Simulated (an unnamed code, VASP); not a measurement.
# C7Cl (zigzag C ribbon N=7 Cl edges) in two plane-wave programs, part 2 of 3

One calculation is typed for both programs; each brings its own data sets. How far apart do they land? Of the first pair: The structure shown is the start of the unnamed-code relaxation below; VASP solves that cell, so the two are compared at the walk's first step.

VASP 6.6.1 and the unnamed code.

So far: Set-up; the unnamed code: relaxation, PBE.

In doubt: warnings of the run leave room for a lower electronic state (step 2), so energies may not be the lowest and differences between runs may mislead.

## (3) VASP: single point, PBE, start cell, pair 1

Level of this step: PBE, zero-moment start; plane waves and PAW (Cl, C) (VASP).

The same cell, functional, mesh and smearing now go to VASP, with its own data sets.

Lines of VASP's logs that name or quote its potential files are left out.

INCAR reads:

```
SYSTEM = C7Cl
PREC = Accurate
ENCUT = 520
EDIFF = 1E-06
NELM = 200
ISMEAR = -1
SIGMA = 0.05
LREAL = .FALSE.
ALGO = Normal
GGA = PE
NBANDS = 59
ISPIN = 2
MAGMOM = -0 0 -0 0 -0 0 -0 0 -0 0 -0 0 -0 0 -0 0
LORBIT = 11
LWAVE = .FALSE.
LCHARG = .FALSE.
ISIF = 2
LASPH = .TRUE.
GGA_COMPAT = .FALSE.
KPAR = 4
```

POSCAR reads:

```
C7Cl
1.0
   24.0500000000      0.0000000000      0.0000000000
    0.0000000000      7.0000000000      0.0000000000
    0.0000000000      0.0000000000      2.4595120000
Cl C
2 14
Direct
    0.1455301455      0.5000000000      1.0000000000
    0.8544698545      0.5000000000      0.5000000000
    0.2195426195      0.5000000000      1.0000000000
    0.3376299376      0.5000000000      1.0000000000
    0.3966735967      0.5000000000      1.0000000000
    0.5147609148      0.5000000000      1.0000000000
    0.5738045738      0.5000000000      1.0000000000
    0.6918918919      0.5000000000      1.0000000000
    0.7509355509      0.5000000000      1.0000000000
    0.2490644491      0.5000000000      0.5000000000
    0.3081081081      0.5000000000      0.5000000000
    0.4261954262      0.5000000000      0.5000000000
    0.4852390852      0.5000000000      0.5000000000
    0.6033264033      0.5000000000      0.5000000000
    0.6623700624      0.5000000000      0.5000000000
    0.7804573805      0.5000000000      0.5000000000
```

KPOINTS reads:

```
Automatic mesh
0
Gamma
1 1 33
0 0 0
```

The projector-augmented-wave data sets are Cl and C (PBE family, release 64).

Command:

```sh
mpirun -np 4 vasp_std
```

Numbers of over 12 decimals in the logs are rounded to 6 here.

Output:

```text
[banner, memory and clock lines left out]
running    4 mpi-ranks, on    1 nodes
 distrk:  each k-point on    1 cores,    4 groups
 distr:  one band on    1 cores,    1 groups

 POSCAR found type information on POSCAR ClC
 POSCAR found :  2 types and      16 ions
 LDA part: xc-table for (Slater+PW92), standard interpolation
 POSCAR, INCAR and KPOINTS ok, starting setup
 FFT: planning ... GRIDC
 FFT: planning ... GRID_SOFT
 FFT: planning ... GRID
 WAVECAR not read
 entering main loop
       N       E                     dE             d eps       ncg     rms          rms(c)
DAV:   1     0.500671088875E+03    0.50067E+03   -0.28871E+04  4020   0.967E+02
DAV:   2    -0.714962177607E+02   -0.57217E+03   -0.53588E+03  5552   0.233E+02
DAV:   3    -0.139409947967E+03   -0.67914E+02   -0.67230E+02  5064   0.817E+01
DAV:   4    -0.141114604837E+03   -0.17047E+01   -0.16988E+01  5360   0.156E+01
DAV:   5    -0.141158819570E+03   -0.44215E-01   -0.44155E-01  5592   0.232E+00    0.244E+01
DAV:   6    -0.132597591566E+03    0.85612E+01   -0.20034E+01  5637   0.216E+01    0.128E+01
DAV:   7    -0.130183469253E+03    0.24141E+01   -0.10107E+01  5063   0.136E+01    0.870E+00
DAV:   8    -0.129980433571E+03    0.20304E+00   -0.39437E+00  4744   0.626E+00    0.320E+00
DAV:   9    -0.129896767368E+03    0.83666E-01   -0.22948E-01  5370   0.248E+00    0.184E+00
DAV:  10    -0.129893427406E+03    0.33400E-02   -0.25906E-01  4856   0.206E+00    0.834E-01
DAV:  11    -0.129888262972E+03    0.51644E-02   -0.32122E-02  4888   0.807E-01    0.525E-01
DAV:  12    -0.129888951149E+03   -0.68818E-03   -0.41595E-03  4576   0.240E-01    0.436E-01
DAV:  13    -0.129891124829E+03   -0.21737E-02   -0.26832E-03  4500   0.199E-01    0.168E-01
DAV:  14    -0.129894164093E+03   -0.30393E-02   -0.25579E-03  4444   0.210E-01    0.118E-01
[...]
DAV:  18    -0.129896139957E+03   -0.73974E-04   -0.26496E-05  4808   0.210E-02    0.268E-02
DAV:  19    -0.129896203466E+03   -0.63509E-04   -0.13429E-05  4701   0.154E-02    0.522E-03
DAV:  20    -0.129896223714E+03   -0.20248E-04   -0.26331E-06  4336   0.681E-03    0.526E-03
DAV:  21    -0.129896245106E+03   -0.21392E-04   -0.49351E-07  3392   0.279E-03    0.435E-03
DAV:  22    -0.129896279307E+03   -0.34201E-04   -0.16100E-06  3810   0.453E-03    0.128E-03
DAV:  23    -0.129896289536E+03   -0.10229E-04   -0.59116E-07  3496   0.249E-03    0.146E-03
DAV:  24    -0.129896293239E+03   -0.37023E-05   -0.25008E-07  3528   0.205E-03    0.191E-03
DAV:  25    -0.129896293647E+03   -0.40785E-06   -0.95274E-08  3536   0.102E-03
   1 F= -.12989629E+03 E0= -.12988469E+03  d E =-.232154E-01  mag=     0.0003
```

OUTCAR, selected parts (step 3):

```text
ion  position               nearest neighbor table
   1  0.146  0.500  0.000-   3 1.78
   2  0.854  0.500  0.500-  16 1.78
   3  0.220  0.500  0.000-  10 1.42  10 1.42   1 1.78
   4  0.338  0.500  0.000-  11 1.42  11 1.42   5 1.42
   5  0.397  0.500  0.000-  12 1.42  12 1.42   4 1.42
   6  0.515  0.500  0.000-  13 1.42  13 1.42   7 1.42
   7  0.574  0.500  0.000-  14 1.42  14 1.42   6 1.42
   8  0.692  0.500  0.000-  15 1.42  15 1.42   9 1.42
   9  0.751  0.500  0.000-  16 1.42  16 1.42   8 1.42
  10  0.249  0.500  0.500-   3 1.42   3 1.42  11 1.42
  11  0.308  0.500  0.500-   4 1.42   4 1.42  10 1.42
  12  0.426  0.500  0.500-   5 1.42   5 1.42  13 1.42
  13  0.485  0.500  0.500-   6 1.42   6 1.42  12 1.42
  14  0.603  0.500  0.500-   7 1.42   7 1.42  15 1.42
  15  0.662  0.500  0.500-   8 1.42   8 1.42  14 1.42
  16  0.780  0.500  0.500-   9 1.42   9 1.42   2 1.78

  LATTYP: Found a simple orthorhombic cell.
 ALAT       =     2.4595120000
 B/A-ratio  =     2.8460930461
 C/A-ratio  =     9.7783625370

 Subroutine GETGRP returns: Found  8 space group operations
 (whereof  4 operations were pure point group operations)

The static configuration has the point symmetry C_2v.
 The point group associated with its full space group is D_2h.

 Found     17 irreducible k-points:

   k-points           NKPTS =     17   k-points in BZ     NKDIM =     17   number of bands    NBANDS=     59

   dimension x,y,z NGX =   180 NGY =   54 NGZ =   18
   dimension x,y,z NGXF=   360 NGYF=  108 NGZF=   36

   ENCUT  =  520.0 eV  38.22 Ry    6.18 a.u.  44.72 13.02  4.57*2*pi/ulx,y,z

   NELECT =      70.0000    total number of electrons

 k-points in reciprocal lattice and weights: Automatic mesh
   0.00000000  0.00000000  0.00000000       0.030
   0.00000000  0.00000000  0.03030303       0.061
   0.00000000  0.00000000  0.06060606       0.061
   0.00000000  0.00000000  0.09090909       0.061
   0.00000000  0.00000000  0.12121212       0.061
   0.00000000  0.00000000  0.15151515       0.061
   0.00000000  0.00000000  0.18181818       0.061
   0.00000000  0.00000000  0.21212121       0.061
   0.00000000  0.00000000  0.24242424       0.061
[...]
0.00000000  0.00000000  0.45454545       0.061
   0.00000000  0.00000000  0.48484848       0.061

 average (electrostatic) potential at core
       1 -98.1562       2 -98.1562       3 -56.7699       4 -55.9984       5 -55.9354
       6 -55.9274       7 -55.9374       8 -56.0327       9 -56.2931      10 -56.2931
      11 -56.0327      12 -55.9374      13 -55.9274      14 -55.9354      15 -55.9984
      16 -56.7699

 E-fermi :  -0.4263

 spin component 1
 k-point     1 :       0.0000    0.0000    0.0000
  band No.  band energies     occupation
    ...
     29      -4.3658      1.00000
     30      -4.0386      1.00000
     31      -3.9927      1.00000
     32      -3.7795      1.00000
     33      -3.2157      1.00000
     34      -0.0559      0.00061
     35      -0.0554      0.00060
     36       1.5811      0.00000
     37       1.6297      0.00000
     38       1.9965      0.00000
    ...

 k-point     2 :       0.0000    0.0000    0.0303
  band No.  band energies     occupation
    ...
     29      -4.4400      1.00000
     30      -4.0598      1.00000
     31      -3.9747      1.00000
     32      -3.8454      1.00000
     33      -3.1964      1.00000
     34      -0.1847      0.00792
     35      -0.1839      0.00779
     36       1.5766      0.00000
     37       1.6517      0.00000
     38       2.0176      0.00000
    ...

 k-point     3 :       0.0000    0.0000    0.0606
  band No.  band energies     occupation
    ...
     31      -4.0353      1.00000
     32      -3.9208      1.00000
     33      -3.1387      1.00000
     34      -0.5394      0.90569
     35      -0.5384      0.90396
     36       1.5618      0.00000
     37       1.7080      0.00000
     38       2.0694      0.00000
     39       2.4738      0.00000
     40       2.6433      0.00000
    ...

 k-point     4 :       0.0000    0.0000    0.0909
  band No.  band energies     occupation
    ...
     31      -4.2562      1.00000
     32      -3.8314      1.00000
     33      -3.0427      1.00000
     34      -1.0547      1.00000
     35      -1.0541      1.00000
     36       1.5330      0.00000
     37       1.7846      0.00000
     38       2.1328      0.00000
     39       2.5846      0.00000
     40       2.6116      0.00000
    ...

 k-point     5 :       0.0000    0.0000    0.1212
  band No.  band energies     occupation
    ...
     31      -4.4378      1.00000
     32      -3.7069      1.00000
     33      -2.9087      1.00000
     34      -1.6703      1.00000
     35      -1.6698      1.00000
     36       1.4844      0.00000
     37       1.8735      0.00000
     38       2.1965      0.00000
     39       2.5575      0.00000
     40       2.7384      0.00000
    ...

 k-point     6 :       0.0000    0.0000    0.1515
  band No.  band energies     occupation
    ...
     31      -4.4371      1.00000
     32      -3.5484      1.00000
     33      -2.7374      1.00000
     34      -2.3401      1.00000
     35      -2.3383      1.00000
     36       1.4080      0.00000
     37       1.9696      0.00000
     38       2.2559      0.00000
     39       2.4719      0.00000
     40       2.9353      0.00000
    ...

  Total       -2.8718095      0.2874581     16.3519451      0.0000000      0.0000000      0.0000000
  in kB      -11.1123050      1.1123028     63.2729286      0.0000000      0.0000000      0.0000000
  external PRESSURE =      17.7576421 kB  Pullay stress =       0.0000000 kB

  energy-cutoff  :      520.00
  volume of cell :      414.06
      direct lattice vectors                 reciprocal lattice vectors
    24.050000000  0.000000000  0.000000000     0.041580042  0.000000000  0.000000000
     0.000000000  7.000000000  0.000000000     0.000000000  0.142857143  0.000000000
     0.000000000  0.000000000  2.459512000     0.000000000  0.000000000  0.406584721

 POSITION                                       TOTAL-FORCE (eV/Angst)
 -----------------------------------------------------------------------------------
      3.50000      3.50000      0.00000         1.076800      0.000000      0.000000
     20.55000      3.50000      1.22976        -1.076800      0.000000      0.000000
      5.28000      3.50000      0.00000         0.874034      0.000000      0.000000
      8.12000      3.50000      0.00000        -0.429931      0.000000      0.000000
      9.54000      3.50000      0.00000         0.218758      0.000000      0.000000
     12.38000      3.50000      0.00000        -0.158758      0.000000      0.000000
     13.80000      3.50000      0.00000         0.188242      0.000000      0.000000
     16.64000      3.50000      0.00000        -0.620044      0.000000      0.000000
     18.06000      3.50000      0.00000         2.509295      0.000000      0.000000
      5.99000      3.50000      1.22976        -2.509295      0.000000      0.000000
      7.41000      3.50000      1.22976         0.620044      0.000000      0.000000
     10.25000      3.50000      1.22976        -0.188242      0.000000      0.000000
     11.67000      3.50000      1.22976         0.158758      0.000000      0.000000
     14.51000      3.50000      1.22976        -0.218758      0.000000      0.000000
     15.93000      3.50000      1.22976         0.429931      0.000000      0.000000
     18.77000      3.50000      1.22976        -0.874034      0.000000      0.000000
 -----------------------------------------------------------------------------------
    total drift:                               -0.000000     -0.000000      0.000000

  FREE ENERGIE OF THE ION-ELECTRON SYSTEM (eV)
  ---------------------------------------------------
  free  energy   TOTEN  =      -129.8962936465 eV

  energy  without entropy=     -129.8730782636  energy(sigma->0) =     -129.88468596

 total charge
# of ion       s       p       d       tot
------------------------------------------
    1        1.620   3.481   0.000   5.100
    2        1.620   3.481   0.000   5.100
    3        0.839   1.687   0.000   2.526
    4        0.864   1.792   0.000   2.656
    5        0.864   1.796   0.000   2.659
    6        0.865   1.795   0.000   2.659
    7        0.865   1.794   0.000   2.658
    8        0.861   1.796   0.000   2.658
    9        0.860   1.781   0.000   2.641
   10        0.860   1.781   0.000   2.641
   11        0.861   1.796   0.000   2.658
   12        0.865   1.794   0.000   2.658
   13        0.865   1.795   0.000   2.659
   14        0.864   1.796   0.000   2.659
   15        0.864   1.792   0.000   2.656
   16        0.839   1.687   0.000   2.526
--------------------------------------------------
tot         15.272  31.842   0.000  47.114

 magnetization (x)
# of ion       s       p       d       tot
------------------------------------------
    1        0.000   0.000   0.000   0.000
    2        0.000   0.000   0.000   0.000
    3        0.000   0.000   0.000   0.000
    4       -0.000  -0.000   0.000  -0.000
    5        0.000   0.000   0.000   0.000
    6       -0.000  -0.000   0.000  -0.000
    7       -0.000  -0.000   0.000  -0.000
    8        0.000   0.000   0.000   0.000
    9       -0.000  -0.000   0.000  -0.000
   10       -0.000  -0.000   0.000  -0.000
   11        0.000   0.000   0.000   0.000
   12       -0.000  -0.000   0.000  -0.000
   13       -0.000  -0.000   0.000  -0.000
   14        0.000   0.000   0.000   0.000
   15       -0.000  -0.000   0.000  -0.000
   16        0.000   0.000   0.000   0.000
--------------------------------------------------
tot          0.000   0.000   0.000   0.000

[... 6 further parts left out ...]
```

## (4) Comparison

Known differences besides the potentials themselves: the cutoff is 420 eV in the unnamed code and 520 eV in VASP. Total energies have different zeros and are not compared.

Forces on 7 of the 16 atoms, those with the largest forces and the largest differences (eV/Å; atoms numbered as in POSCAR):

```
atom       unnamed x, y, z          VASP x, y, z
 Cl1   0.984, 0.000, 0.000   1.077, 0.000, 0.000
 Cl2  -0.984, 0.000, 0.000  -1.077, 0.000, 0.000
  C3   1.012, 0.000, 0.000   0.874, 0.000, 0.000
  C9   2.509, 0.000, 0.000   2.509, 0.000, 0.000
 C10  -2.509, 0.000, 0.000  -2.509, 0.000, 0.000
 C11   0.619, 0.000, 0.000   0.620, 0.000, 0.000
 C16  -1.012, 0.000, 0.000  -0.874, 0.000, 0.000
```

The forces differ by 34 meV/Å r.m.s., which is 5.6 % of the r.m.s. force of 0.609 eV/Å (both taken over all components). Moments aren't recorded for both runs of this pair, so they may hold unlike magnetic states.

## (5) the unnamed code: relaxation, PBE

This run makes the geometry at which the two programs are then compared. The cell compared in this pair holds 422.33 Å³, against 414.06 Å³ for the pair before.

The structure compared here is the end of the unnamed-code relaxation.

This is the run of step 2 again, met here at its other cell.

(Part 2 of 3 ends here.)

[Lines on the potential files, build, host, timing and source positions are cut from VASP's logs without a mark.]

[Logs are printed without paths, hosts, clocks, repeated set-up lines and the standing remarks that a program may print on its own settings, such as how far it seeks lower states.]

[Hosts, paths, dates, database ids (printed as entryN), source tags and the programs' standing remarks are cut or masked in the printed files.]

[VASP runs that did not converge can be left out without a line of their own.]
